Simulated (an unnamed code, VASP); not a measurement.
# TiO2 (P4_2/mnm): VASP beside the unnamed code

Wanted: the spread between two codes on one cell, functional and k mesh. The cell is taken from a series of runs on this material, whose earlier steps may have relaxed, scaled, displaced or heated it; both programs get it as it stands.

Main program and level: unnamed code; plane waves, with VASP 6.6.1 beside it; PBEsol.

### 1. Set-up

Symmetry: P4_2/mnm, No. 136, tetragonal system. Conventional cell: a = 4.590 Å, b = 4.590 Å, c = 2.950 Å, α = 90.00°, β = 90.00°, γ = 90.00°. Nearest to Ti lie 6 O at 1.94 to 1.98 Å. Nearest to O lie 3 Ti at 1.94 to 1.98 Å. Farther neighbours and most contacts between anions are not listed.

### 2. VASP: relaxation of cell and atoms, PBEsol

The relaxed volume is the usual yardstick between codes: in a stiff, nearly cubic crystal its relative difference is about their pressure difference at one cell divided by the bulk modulus.

Lines of VASP's logs that name or quote its potential files are left out.

Contents of INCAR:

```
SYSTEM = TiO2
PREC = Accurate
ENCUT = 600
EDIFF = 1E-07
NELM = 120
ISMEAR = 0
SIGMA = 0.01
LREAL = .FALSE.
ALGO = Normal
GGA = PS
NBANDS = 30
LASPH = .TRUE.
LORBIT = 11
LWAVE = .FALSE.
LCHARG = .FALSE.
ISIF = 3
IBRION = 2
NSW = 80
EDIFFG = -0.005
GGA_COMPAT = .FALSE.
NELMIN = 4
EFERMI = MIDGAP
KPAR = 2
```

Contents of POSCAR:

```
TiO2
1.0
    4.5900000000      0.0000000000      0.0000000000
    0.0000000000      4.5900000000      0.0000000000
    0.0000000000      0.0000000000      2.9500000000
Ti O
2 4
Direct
    0.0000000000      0.0000000000      0.0000000000
    0.5000000000      0.5000000000      0.5000000000
    0.3050108932      0.3050108932      0.0000000000
    0.6949891068      0.6949891068      0.0000000000
    0.1949891068      0.8050108932      0.5000000000
    0.8050108932      0.1949891068      0.5000000000
```

Contents of KPOINTS:

```
Automatic mesh
0
Gamma
6 6 9
0 0 0
```

Potentials, in the order of the species: Ti_sv and O (PBE family, release 64).

Command:

```bash
mpirun -np 2 vasp_std
```

Numbers of over 12 decimals in the logs are rounded to 6 here.

Output:

```text
[banner, memory and clock lines left out]
running    2 mpi-ranks, on    1 nodes
 distrk:  each k-point on    1 cores,    2 groups
 distr:  one band on    1 cores,    1 groups

 POSCAR found type information on POSCAR TiO
 POSCAR found :  2 types and       6 ions
|                                                                             |
|               ----> ADVICE to this user running VASP <----                  |
|                                                                             |
|     You enforced a specific xc type in the INCAR file but a different       |
|     [... a line on the potential file left out ...]
|     I HOPE YOU KNOW WHAT YOU ARE DOING!                                     |
|                                                                             |

 LDA part: xc-table for (Slater+PW92), standard interpolation
 POSCAR, INCAR and KPOINTS ok, starting setup
 FFT: planning ... GRIDC
 FFT: planning ... GRID_SOFT
 FFT: planning ... GRID
 WAVECAR not read
 entering main loop
       N       E                     dE             d eps       ncg     rms          rms(c)
DAV:   1     0.702268095301E+03    0.70227E+03   -0.26846E+04  3000   0.208E+03
DAV:   2     0.493084251401E+02   -0.65296E+03   -0.62240E+03  3152   0.588E+02
DAV:   3    -0.671704032901E+02   -0.11648E+03   -0.11353E+03  4468   0.215E+02
DAV:   4    -0.724063378204E+02   -0.52359E+01   -0.52277E+01  4126   0.474E+01
DAV:   5    -0.726232813062E+02   -0.21694E+00   -0.21688E+00  4168   0.811E+00    0.315E+01
DAV:   6    -0.566211724707E+02    0.16002E+02   -0.95303E+01  3662   0.963E+01    0.115E+01
DAV:   7    -0.563319382890E+02    0.28923E+00   -0.14034E+01  3630   0.313E+01    0.835E+00
DAV:   8    -0.563316153325E+02    0.32296E-03   -0.39669E+00  3556   0.200E+01    0.459E+00
DAV:   9    -0.560999965651E+02    0.23162E+00   -0.14239E+00  3590   0.115E+01    0.108E+00
DAV:  10    -0.561098414953E+02   -0.98449E-02   -0.11309E-01  3716   0.261E+00    0.515E-01
DAV:  11    -0.561058926538E+02    0.39488E-02   -0.17057E-02  3538   0.995E-01    0.790E-02
DAV:  12    -0.561060935512E+02   -0.20090E-03   -0.13801E-03  3324   0.397E-01    0.156E-01
DAV:  13    -0.561058732788E+02    0.22027E-03   -0.77188E-04  3684   0.271E-01    0.287E-02
DAV:  14    -0.561058732621E+02    0.16711E-07   -0.39893E-05  3652   0.546E-02    0.103E-02
DAV:  15    -0.561058738578E+02   -0.59566E-06   -0.48419E-06  4386   0.143E-02    0.338E-03
DAV:  16    -0.561058737878E+02    0.70040E-07   -0.69391E-07  2820   0.560E-03
   1 F= -.56105874E+02 E0= -.56105874E+02  d E =-.561059E+02
[...]
2 F= -.56107033E+02 E0= -.56107033E+02  d E =-.115874E-02
[...]
3 F= -.56107033E+02 E0= -.56107033E+02  d E =-.115879E-02
[...]
4 F= -.56107012E+02 E0= -.56107012E+02  d E =0.203024E-04
 trial-energy change:    0.000020  1 .order    0.000020   -0.000331    0.000371
 step:   0.4709(harm=  0.4709)  dis= 0.00046  next Energy=   -56.107111 (dE=-0.779E-04)
 bond charge predicted
       N       E                     dE             d eps       ncg     rms          rms(c)
DAV:   1    -0.561075049345E+02   -0.49259E-03   -0.25019E-02  3552   0.150E+00    0.189E-01
DAV:   2    -0.561071760878E+02    0.32885E-03   -0.16723E-03  3594   0.381E-01    0.819E-02
DAV:   3    -0.561071010520E+02    0.75036E-04   -0.65531E-04  3652   0.155E-01    0.267E-02
DAV:   4    -0.561070982828E+02    0.27692E-05   -0.12590E-04  4502   0.671E-02    0.187E-02
DAV:   5    -0.561071019044E+02   -0.36216E-05   -0.72716E-06  3368   0.249E-02    0.101E-02
DAV:   6    -0.561071091205E+02   -0.72161E-05   -0.12140E-05  4916   0.147E-02    0.570E-03
DAV:   7    -0.561071098207E+02   -0.70023E-06   -0.69129E-07  3384   0.577E-03    0.283E-03
DAV:   8    -0.561071101174E+02   -0.29675E-06   -0.24872E-07  2660   0.484E-03    0.423E-04
DAV:   9    -0.561071101569E+02   -0.39409E-07   -0.30758E-08  1512   0.129E-03
   5 F= -.56107110E+02 E0= -.56107110E+02  d E =-.775764E-04
 curvature:  -0.27 expect dE=-0.385E-06 dE for cont linesearch -0.673E-09
 trial: gam= 0.00500 g(F)=  0.267E-06 g(S)=  0.116E-05 ort = 0.973E-06 (trialstep = 0.893E+00)
 search vector abs. value=  0.145E-05
 reached required accuracy - stopping structural energy minimisation
```

OUTCAR, selected parts (step 2):

```text
ion  position               nearest neighbor table
   1  0.000  0.000  0.000-   5 1.94   6 1.94   5 1.94   6 1.94   3 1.98   4 1.98
   2  0.500  0.500  0.500-   3 1.94   4 1.94   3 1.94   4 1.94   5 1.98   6 1.98
   3  0.305  0.305  0.000-   2 1.94   2 1.94   1 1.98
   4  0.695  0.695  0.000-   2 1.94   2 1.94   1 1.98
   5  0.195  0.805  0.500-   1 1.94   1 1.94   2 1.98
   6  0.805  0.195  0.500-   1 1.94   1 1.94   2 1.98

  LATTYP: Found a simple tetragonal cell.
 ALAT       =     4.5900000000
 C/A-ratio  =     0.6427015251

 Subroutine GETGRP returns: Found 16 space group operations
 (whereof  8 operations were pure point group operations)

The static configuration has the point symmetry D_2h.
 The point group associated with its full space group is D_4h.

 Found     50 irreducible k-points:

   k-points           NKPTS =     50   k-points in BZ     NKDIM =     50   number of bands    NBANDS=     30

   dimension x,y,z NGX =    40 NGY =   40 NGZ =   24
   dimension x,y,z NGXF=    80 NGYF=   80 NGZF=   48

   ENCUT  =  600.0 eV  44.10 Ry    6.64 a.u.   9.17  9.17  5.89*2*pi/ulx,y,z

   NELECT =      48.0000    total number of electrons

 k-points in reciprocal lattice and weights: Automatic mesh
   0.00000000  0.00000000  0.00000000       0.003
   0.16666667  0.00000000  0.00000000       0.012
   0.33333333  0.00000000  0.00000000       0.012
   0.50000000  0.00000000  0.00000000       0.006
   0.16666667  0.16666667  0.00000000       0.012
   0.33333333  0.16666667  0.00000000       0.025
   0.50000000  0.16666667  0.00000000       0.012
   0.33333333  0.33333333  0.00000000       0.012
   0.50000000  0.33333333  0.00000000       0.012
[...]
0.50000000  0.33333333  0.44444444       0.025
   0.50000000  0.50000000  0.44444444       0.006

 average (electrostatic) potential at core
       1 -75.9247       2 -75.9247       3 -69.2464       4 -69.2464       5 -69.2464
       6 -69.2464

 E-fermi :   5.7050

 k-point     1 :       0.0000    0.0000    0.0000
  band No.  band energies     occupation
    ...
     20       2.8135      2.00000
     21       4.0992      2.00000
     22       4.3304      2.00000
     23       4.3304      2.00000
     24       4.7889      2.00000
     25       6.6211      0.00000
     26       6.8992      0.00000
     27       7.1945      0.00000
     28       7.2918      0.00000
     29       7.2918      0.00000
    ...

 k-point     2 :       0.1667    0.0000    0.0000
  band No.  band energies     occupation
    ...
     20       2.8260      2.00000
     21       3.8238      2.00000
     22       3.9187      2.00000
     23       4.1049      2.00000
     24       4.6883      2.00000
     25       6.7771      0.00000
     26       7.0991      0.00000
     27       7.4004      0.00000
     28       7.4041      0.00000
     29       7.4494      0.00000
    ...

 k-point     3 :       0.3333    0.0000    0.0000
  band No.  band energies     occupation
    ...
     20       2.7414      2.00000
     21       2.9118      2.00000
     22       3.5258      2.00000
     23       3.8816      2.00000
     24       4.3800      2.00000
     25       7.0770      0.00000
     26       7.3253      0.00000
     27       7.6556      0.00000
     28       7.7316      0.00000
     29       7.8547      0.00000
    ...

  Total        0.0059451      0.0059451     -0.0085829     -0.0000000      0.0000000      0.0000000
  in kB        0.1535157      0.1535157     -0.2216310     -0.0000000      0.0000000      0.0000000
  external PRESSURE =       0.0284668 kB  Pullay stress =       0.0000000 kB

  energy-cutoff  :      600.00
  volume of cell :       62.05
      direct lattice vectors                 reciprocal lattice vectors
     4.592429288  0.000000000  0.000000000     0.217749678  0.000000000  0.000000000
     0.000000000  4.592429288  0.000000000    -0.000000000  0.217749678  0.000000000
     0.000000000  0.000000000  2.941913848     0.000000000  0.000000000  0.339914780

 POSITION                                       TOTAL-FORCE (eV/Angst)
 -----------------------------------------------------------------------------------
      0.00000      0.00000      0.00000         0.000000      0.000000      0.000000
      2.29621      2.29621      1.47096         0.000000      0.000000      0.000000
      1.39757      1.39757      0.00000         0.000832      0.000832      0.000000
      3.19486      3.19486      0.00000        -0.000832     -0.000832      0.000000
      0.89865      3.69378      1.47096        -0.000832      0.000832      0.000000
      3.69378      0.89865      1.47096         0.000832     -0.000832      0.000000
 -----------------------------------------------------------------------------------
    total drift:                               -0.000000      0.000000     -0.000000

  FREE ENERGIE OF THE ION-ELECTRON SYSTEM (eV)
  ---------------------------------------------------
  free  energy   TOTEN  =       -56.1071101569 eV

  energy  without entropy=      -56.1071101569  energy(sigma->0) =      -56.10711016

 reached required accuracy - stopping structural energy minimisation

 total charge
# of ion       s       p       d       tot
------------------------------------------
    1        2.227   6.311   1.738  10.276
    2        2.227   6.311   1.738  10.276
    3        1.564   3.487   0.000   5.051
    4        1.564   3.487   0.000   5.051
    5        1.564   3.487   0.000   5.051
    6        1.564   3.487   0.000   5.051
--------------------------------------------------
tot         10.710  26.570   3.476  40.756

[... 3 further parts left out ...]
```

CONTCAR:

```
TiO2
   1.00000000000000
     4.5924292884015694    0.0000000000000000    0.0000000000000000
     0.0000000000000000    4.5924292884015694    0.0000000000000000
     0.0000000000000000    0.0000000000000000    2.9419138484611422
  Ti              O
     2     4
Direct
     0.0000000000000000    0.0000000000000000    0.0000000000000000
     0.5000000000000000    0.5000000000000000    0.5000000000000000
     0.3043201336330150    0.3043201336330150    0.0000000000000000
     0.6956798663669851    0.6956798663669851    0.0000000000000000
     0.1956798663669851    0.8043201336330149    0.5000000000000000
     0.8043201336330149    0.1956798663669851    0.5000000000000000
```

This run has no spin polarisation, so a moment on Ti, if there is one, isn't seen. The run keeps the 16 symmetry operations of its start, so it cannot find a distortion of lower symmetry.

(Continued in part 2 of 2.)

[Lines on the potential files, build, host, timing and source positions are cut from VASP's logs without a mark.]

[Logs are printed without paths, hosts, clocks, repeated set-up lines and the standing remarks that a program may print on its own settings, such as how far it seeks lower states.]

[Hosts, paths, dates, database ids (printed as entryN), source tags and the programs' standing remarks are cut or masked in the printed files.]

[VASP runs that did not converge can be left out without a line of their own.]
